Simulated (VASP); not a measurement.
VASP runs on Bi$_{2}$Te$_{3}$ (space group R-3m) share one base input (PBE GGA, plane waves, VASP's PBE PAW potentials (set 64)) and change the settings named in each case.

File POSCAR:
```
Bi2Te3
1.0
  2.2581060000   1.3037180000  10.9911370000
 -2.2581060000   1.3037180000  10.9911370000
  0.0000000000  -2.6074370000  10.9911370000
Bi Te
2 3
Direct
  0.6031700000   0.6031700000   0.6031700000
  0.3968300000   0.3968300000   0.3968300000
  0.7831930000   0.7831930000   0.7831930000
  0.2168070000   0.2168070000   0.2168070000
  0.0000000000   0.0000000000   0.0000000000
```

**INCAR**
```
SYSTEM  =  Bi2Te3
PREC  =  Accurate; ENCUT  =  300; LREAL  =  F
LASPH  =  T
EDIFF  =  1E-6; NELM  =  100; ALGO  =  Normal
LMAXMIX  =  4
ISMEAR  =  -1; SIGMA  =  0.02
GGA  =  PE
ISIF  =  2
LWAVE  =  F; LCHARG  =  F
```

**KPOINTS**
```
Automatic mesh
0
Gamma
4 4 4
0 0 0
```

POTCAR, in this order: Bi_d Te (PBE.64 set). Program: vasp_std.

```csv
change,E (eV/atom),P (GPa),largest force (eV/Å),gap on the mesh (eV),−TS (eV)
base run,-3.6675,-2.20,0.322,0.59,0.0000
"GGA removed, POTCAR Bi_d Te (LDA.64 set)",-4.2302,-5.05,0.524,0.49,0.0000
"GGA_COMPAT = .FALSE., LNONCOLLINEAR = .TRUE., LSORBIT = .TRUE., MAGMOM = 0.0 0.0 0.0 0.0 0.0 0.0 0.0 0.0 0.0 0.0 0.0 0.0 0.0 0.0 0.0, program vasp_ncl",-4.0042,-1.77,0.191,0.11,-0.0010
KPOINTS 7×7×7 Γ-centred mesh,-3.6671,-2.12,0.305,0.59,0.0000
```
 Energies of different potentials or functionals have different zeros.

The structure comes from a computed database's Bi2Te3 entry; how it stands against other phases isn't given here. The cell was not relaxed at this level.
